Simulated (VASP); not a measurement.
# FeNiO4 (P-1) in VASP: single point with r2SCAN

Aim: the single point of FeNiO4 with r2SCAN.

Everything below comes from runs of VASP 6.6.1. Logs are shortened: lines on timing, memory, paths and dates and some standing lists are left out, and cuts for length are marked.

## Step 1: Starting point

The typed cell holds 12 atoms: a = 4.515 Å, b = 5.609 Å, c = 4.689 Å, α = 91.64°, β = 92.39°, γ = 82.93°.

The cell was built by a generator and needn't be a form met in nature.

## Step 2: Single point, r2SCAN

Contents of POSCAR:

```
FeNiO4
1.0
    4.5151363400      0.0000000000      0.0000000000
    0.6903107700      5.5659363300      0.0000000000
   -0.1955504200     -0.1109791200      4.6838075100
Ni Fe O
2 2 8
Direct
    0.0210900000      0.1734600000      0.2540100000
    0.9789100000      0.8265400000      0.7459900000
    0.4956000000      0.6596000000      0.2456000000
    0.5044000000      0.3404000000      0.7544000000
    0.2510000000      0.3543000000      0.4260000000
    0.7490000000      0.6457000000      0.5740000000
    0.2170000000      0.8825000000      0.4300000000
    0.7830000000      0.1175000000      0.5700000000
    0.7340000000      0.3803000000      0.0960000000
    0.2660000000      0.6197000000      0.9040000000
    0.7830000000      0.9075000000      0.0530000000
    0.2170000000      0.0925000000      0.9470000000
```

Contents of INCAR.step1:

```
  PREC = Accurate
  ENCUT = 520
  ISMEAR = -5
  SIGMA = 0.0192
  LREAL = False
  LASPH = True
  NELM = 100
  LMAXMIX = 4
  NBANDS = 54
  GGA = PE
  ALGO = Normal
  EDIFF = 1E-4
  LWAVE = True
  LCHARG = False
```

Contents of INCAR.step2:

```
  PREC = Accurate
  ENCUT = 520
  EDIFF = 1E-6
  ISMEAR = -1
  SIGMA = 0.0192
  LREAL = False
  LASPH = True
  NELM = 100
  ALGO = Normal
  ISIF = 2
  LWAVE = False
  LCHARG = False
  LMAXMIX = 4
  METAGGA = R2SCAN
  LMIXTAU = True
  LORBIT = 10
  NBANDS = 54
  ISTART = 1
```

Contents of KPOINTS:

```
Automatic mesh
0
Gamma
  4 3 4
  0 0.5 0.5
```

Potentials or basis: VASP PAW PBE potentials, release 64 (Ni, Fe, O).

Started as:

```sh
$ cat potpaw_PBE.64/Ni/POTCAR potpaw_PBE.64/Fe/POTCAR potpaw_PBE.64/O/POTCAR > POTCAR
$ cp INCAR.step1 INCAR
$ mpirun -np 1 vasp_std > vasp.out
$ cp INCAR.step2 INCAR
$ mpirun -np 1 vasp_std > vasp.out
```

OUTCAR:

```text
PREC = Accurate
   ENCUT = 520
   EDIFF = 1E-6
   ISMEAR = -1
   LREAL = False
   LASPH = True
   NELM = 100
   ISIF = 2
   METAGGA = R2SCAN
   LORBIT = 10
   ISTART = 1

 ion  position               nearest neighbor table
   1  0.021  0.173  0.254-   5 1.70  12 1.74   9 1.78   8 1.92   7 1.95  11 2.12   2 3.05
   2  0.979  0.827  0.746-   6 1.70  11 1.74  10 1.78   7 1.92   8 1.95  12 2.12   1 3.05
   3  0.496  0.660  0.246-   6 1.88   7 1.88  10 1.89   9 1.92  11 2.25   5 2.34   4 2.88   4 3.02

   4  0.504  0.340  0.754-   5 1.88   8 1.88   9 1.89  10 1.92  12 2.25   6 2.34   3 2.88   3 3.02

   5  0.251  0.354  0.426-   1 1.70   4 1.88   3 2.34
   6  0.749  0.646  0.574-   2 1.70   3 1.88   4 2.34
   7  0.217  0.883  0.430-   3 1.88   2 1.92   1 1.95
   8  0.783  0.117  0.570-   4 1.88   1 1.92   2 1.95
   9  0.734  0.380  0.096-   1 1.78   4 1.89   3 1.92
  10  0.266  0.620  0.904-   2 1.78   3 1.89   4 1.92
  11  0.783  0.907  0.053-   2 1.74   1 2.12   3 2.25
  12  0.217  0.093  0.947-   1 1.74   2 2.12   4 2.25

  LATTYP: Found a triclinic cell.
 ALAT       =     4.5151363400
 B/A-ratio  =     1.4957331203
 C/A-ratio  =     1.0385514363
 COS(alpha) =     0.0041127499
 COS(beta)  =     0.0417022871
 COS(gamma) =     0.5663522820

  Lattice vectors:

 A1 = (   4.5151363400,   0.0000000000,   0.0000000000)
 A2 = (   3.8248255700,  -5.5659363300,   0.0000000000)
 A3 = (   0.1955504200,   0.1109791200,  -4.6838075100)

Analysis of symmetry for initial positions (statically):
=====================================================================
 Subroutine PRICEL returns:
 Original cell was already a primitive cell.

 Routine SETGRP: Setting up the symmetry group for a
 triclinic supercell.

 Subroutine GETGRP returns: Found  2 space group operations
 (whereof  2 operations were pure point group operations)
 out of a pool of  2 trial point group operations.

The static configuration has the point symmetry S_2 .

Analysis of symmetry for dynamics (positions and initial velocities):
=====================================================================
 Subroutine PRICEL returns:
 Original cell was already a primitive cell.

 Routine SETGRP: Setting up the symmetry group for a
 triclinic supercell.

 Subroutine GETGRP returns: Found  2 space group operations
 (whereof  2 operations were pure point group operations)
[... 145 lines left out ...]
   LORBIT       =     10    0 simple, 1 ext, 2 COOP (PROOUT), +10 PAW based schemes
   METAGGA = R2SCAN    functional components
   LHFCALC =     F    Hartree Fock is set to
   AEXX    =    0.0000 exact exchange contribution
   IVDW    =     0    specifies the selected vdW correction
   LEPSILON=     F    determine dielectric tensor
   LRPA    =     F    only Hartree local field effects (RPA)
 non-spin polarized calculation
  energy-cutoff  :      520.00
  volume of cell :      117.71
 maximum number of plane-waves:      3186
 NGX is ok and might be reduce to    36
   NGX = 17   NGY = 21   NGZ = 17

 number of electron      84.0000019 magnetization

 Free energy of the ion-electron system (eV)
  ---------------------------------------------------
  ext. energy  EPLUGINS =         0.00000000
  ---------------------------------------------------
  free energy    TOTEN  =      -107.13636090 eV

  energy without entropy =     -107.11643667  energy(sigma->0) =     -107.12639878

 E-fermi :   3.0655     XC(G=0): -12.2469

 val. band max:        3.0634475527   @ k =   0.0000  -0.1667   0.1250
 cond. band min:       3.0722878166   @ k =   0.5000   0.1667   0.3750
 fundamental gap:      0.0088402638
 Fermi energy:         3.0654681381

 k-point     1 :       0.0000    0.1667    0.1250
  band No.  band energies     occupation
      1     -17.4245      2.00000
      2     -16.3908      2.00000
      3     -16.1093      2.00000
      4     -15.8610      2.00000
      5     -15.7763      2.00000
      6     -15.4941      2.00000
[... 1357 lines left out ...]
     53      12.9392      0.00000
     54      14.4320      0.00000

------------------------ aborting loop because EDIFF is reached ----------------------------------------

  FORCE on cell =-STRESS in cart. coord.  units (eV):
  Direction    XX          YY          ZZ          XY          YZ          ZX
  --------------------------------------------------------------------------------------
  -------------------------------------------------------------------------------------
  Total      -10.7589758    -10.1423893     -8.0052990     -4.4078541      1.2210178      0.4936680
  in kB     -146.4446027   -138.0520044   -108.9632369    -59.9970156     16.6197483      6.7195076
  external PRESSURE =    -131.1532813 kB  Pullay stress =       0.0000000 kB

 VOLUME and BASIS-vectors are now :
 -----------------------------------------------------------------------------
  energy-cutoff  :      520.00
  volume of cell :      117.71
      direct lattice vectors                 reciprocal lattice vectors
     4.515136340  0.000000000  0.000000000     0.221477254 -0.027468538  0.008595899
     0.690310770  5.565936330  0.000000000     0.000000000  0.179664290  0.004257003
    -0.195550420 -0.110979120  4.683807510     0.000000000  0.000000000  0.213501515

 POSITION                                       TOTAL-FORCE (eV/Angst)
 -----------------------------------------------------------------------------------
      0.16529      0.93728      1.18973        -2.099090     -4.007971      0.571042
      4.84460      4.51768      3.49407         2.099090      4.007971     -0.571042
      2.64500      3.64404      1.15034         0.674278      0.793974      0.895310
      2.36489      1.81092      3.53346        -0.674278     -0.793974     -0.895310
      1.29457      1.92473      1.99530         2.821591      2.852740      1.814885
      3.71532      3.53022      2.68851        -2.821591     -2.852740     -1.814885
      1.50490      4.86422      2.01404         1.316518     -0.939278     -1.222084
      3.50500      0.59074      2.66977        -1.316518      0.939278      1.222084
      3.55786      2.10607      0.44965        -1.685469      1.795834     -1.349881
      1.45203      3.34889      4.23416         1.685469     -1.795834      1.349881
      4.15144      5.04521      0.24824        -2.008361     -0.732577      1.840227
      0.85845      0.40975      4.43557         2.008361      0.732577     -1.840227
 -----------------------------------------------------------------------------------
    total drift:                                0.000000      0.000000      0.000000

  FREE ENERGIE OF THE ION-ELECTRON SYSTEM (eV)
  ---------------------------------------------------
  free  energy   TOTEN  =      -107.1363608991 eV

  energy  without entropy=     -107.1164366702  energy(sigma->0) =     -107.12639878

 total charge

# of ion       s       p       d       tot
------------------------------------------
    1        0.529   0.847   8.215   9.590
    2        0.529   0.847   8.215   9.590
    3        0.366   0.564   6.076   7.006
    4        0.366   0.564   6.076   7.006
    5        1.586   3.370   0.000   4.956
    6        1.586   3.370   0.000   4.956
    7        1.590   3.346   0.000   4.936
    8        1.590   3.346   0.000   4.936
    9        1.581   3.406   0.000   4.987
   10        1.581   3.406   0.000   4.987
   11        1.599   3.297   0.000   4.896
   12        1.599   3.297   0.000   4.896
--------------------------------------------------
tot         14.500  29.660  28.582  72.743
```

OUTCAR.step1:

```text
PREC = Accurate
   ENCUT = 520
   ISMEAR = -5
   LREAL = False
   LASPH = True
   NELM = 100
[... 1635 lines left out ...]
      1.45203      3.34889      4.23416         1.749285     -1.827736      1.341998
      4.15144      5.04521      0.24824        -2.028820     -0.701041      1.820935
      0.85845      0.40975      4.43557         2.028820      0.701041     -1.820935
 -----------------------------------------------------------------------------------
    total drift:                                0.000000      0.000000      0.000000

  FREE ENERGIE OF THE ION-ELECTRON SYSTEM (eV)
  ---------------------------------------------------
  free  energy   TOTEN  =       -73.4760040021 eV

  energy  without entropy=      -73.4760040021  energy(sigma->0) =      -73.47600400
```

Wall time 9.5 min (1 thread of AMD EPYC 9R45 (Zen 5), shared host); peak memory 0.28 GiB.

Results:

| Property | Result |
| --- | --- |
| Free energy | -107.1364 eV |
| Pressure | -13.1 GPa |
| Largest force | 4.560 eV/Å |
| Band gap on the k mesh | none (metal or under the smearing width) |
| Valence electrons inside the program's atomic spheres | Ni 9.59; Fe 7.01; O 4.96, 4.94, 4.99, 4.90 |

Forces in eV/Å, atoms in the order of the input:
```
Ni  -2.099 -4.008  0.571
Ni   2.099  4.008 -0.571
Fe   0.674  0.794  0.895
Fe  -0.674 -0.794 -0.895
O    2.822  2.853  1.815
O   -2.822 -2.853 -1.815
O    1.317 -0.939 -1.222
O   -1.317  0.939  1.222
O   -1.685  1.796 -1.350
O    1.685 -1.796  1.350
O   -2.008 -0.733  1.840
O    2.008  0.733 -1.840
```

Stress tensor (GPa, compression positive):
```
-14.64  -6.00   0.67
 -6.00 -13.81   1.66
  0.67   1.66 -10.90
```

Levels at points of the mesh, in eV from the Fermi level:
```tsv
k point	band 39	band 40	band 41	band 42	band 43	band 44	band 45	band 46
(0.00, 0.17, 0.12)	-0.61	-0.38	-0.35	-0.02	0.13	0.16	0.53	0.58
```

Caveat: the k mesh is coarse (spacing up to 0.38 Å⁻¹), so the values aren't converged; the PAW data sets were made with another functional, which shifts forces and pressure a little; the run has no spin polarisation; semilocal functionals often make such compounds metallic where correlation or magnetic order opens a gap, which also shifts bond lengths; tetrahedron occupations give inexact forces and stress in metals. With open d or f shells a metallic result of r2SCAN can be an artefact of self-interaction; +U or a hybrid may open a gap.
